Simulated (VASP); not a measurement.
Level of theory: PBEsol GGA, VASP's PBE PAW potentials (set 64) (plane waves; VASP 6.6.1).

VASP input:

File POSCAR:
```
NbC
1.0
  0.0000000000   2.1907183107   2.1907183107
  2.2240795032  -0.0333611925   2.2240795032
  2.2240795032   2.2240795032  -0.0333611925
Nb C
1 1
Direct
  0.0000000000   0.0000000000   0.0000000000
  0.5000000000   0.5000000000   0.5000000000
```

### KPOINTS
```
Automatic mesh
0
Gamma
14 14 14
0 0 0
```

### INCAR
```
SYSTEM = NbC
PREC = Accurate; ENCUT = 600; LREAL = .FALSE.
LASPH = .TRUE.
EDIFF = 1E-7; NELM = 100; ALGO = Normal
LMAXMIX = 4
ISMEAR = 1; SIGMA = 0.1
GGA = PS
ISIF = 2
LWAVE = .FALSE.; LCHARG = .FALSE.
```

POTCAR, in this order: Nb_sv C (PBE.64 set). Program: vasp_std.

The resulting files:

OSZICAR:
```
       N       E                     dE             d eps       ncg     rms          rms(c)
DAV:   1     0.166043396589E+03    0.16604E+03   -0.10063E+04 10296   0.159E+03
DAV:   2    -0.140715288638E+02   -0.18011E+03   -0.17252E+03 11428   0.527E+02
DAV:   3    -0.247425545819E+02   -0.10671E+02   -0.10120E+02 14912   0.103E+02
DAV:   4    -0.254010707947E+02   -0.65852E+00   -0.65497E+00 15612   0.256E+01
DAV:   5    -0.254328558442E+02   -0.31785E-01   -0.31667E-01 15940   0.449E+00    0.133E+01
DAV:   6    -0.219758706473E+02    0.34570E+01   -0.17709E+01 16088   0.379E+01    0.393E+00
DAV:   7    -0.218596896174E+02    0.11618E+00   -0.65364E-01 14004   0.883E+00    0.237E+00
DAV:   8    -0.218508564163E+02    0.88332E-02   -0.12467E-01 12556   0.353E+00    0.500E-01
DAV:   9    -0.218488224498E+02    0.20340E-02   -0.25089E-02 15320   0.113E+00    0.305E-01
DAV:  10    -0.218488995946E+02   -0.77145E-04   -0.13590E-03 13704   0.474E-01    0.935E-02
DAV:  11    -0.218488150802E+02    0.84514E-04   -0.59985E-04 14928   0.186E-01    0.267E-02
DAV:  12    -0.218488144570E+02    0.62320E-06   -0.28911E-05 15788   0.763E-02    0.546E-03
DAV:  13    -0.218488140550E+02    0.40204E-06   -0.23081E-06 13712   0.129E-02    0.312E-03
DAV:  14    -0.218488142302E+02   -0.17521E-06   -0.30767E-07 11028   0.968E-03    0.107E-03
DAV:  15    -0.218488141964E+02    0.33825E-07   -0.23772E-08  7192   0.221E-03
   1 F= -.21848814E+02 E0= -.21848709E+02  d E =-.314955E-03
```

**OUTCAR**
```
------------------------ aborting loop because EDIFF is reached ----------------------------------------
  FORCE on cell =-STRESS in cart. coord.  units (eV):
  Direction    XX          YY          ZZ          XY          YZ          ZX
  --------------------------------------------------------------------------------------
  Total       -0.0497629      0.0177155      0.0177155      0.0000000      0.7187344      0.0000000
  in kB       -3.6243731      1.2902686      1.2902686      0.0000000     52.3474854      0.0000000
  external PRESSURE =      -0.3479453 kB  Pullay stress =       0.0000000 kB
  volume of cell :       22.00
      direct lattice vectors                 reciprocal lattice vectors
     0.000000000  2.190718311  2.190718311    -0.224812107  0.228235642  0.228235642
     2.224079503 -0.033361192  2.224079503     0.224812107 -0.221489761  0.221489761
     2.224079503  2.224079503 -0.033361192     0.224812107  0.221489761 -0.221489761
  FREE ENERGIE OF THE ION-ELECTRON SYSTEM (eV)
  ---------------------------------------------------
  free  energy   TOTEN  =       -21.8488141964 eV

  energy  without entropy=      -21.8484992415  energy(sigma->0) =      -21.84870921
```
(Selected blocks of OUTCAR.)

The compound is NbC in the rock salt structure. This cell was strained or had an atom moved on purpose. The electron count is odd and the run is not spin-polarised, which forces a metal.
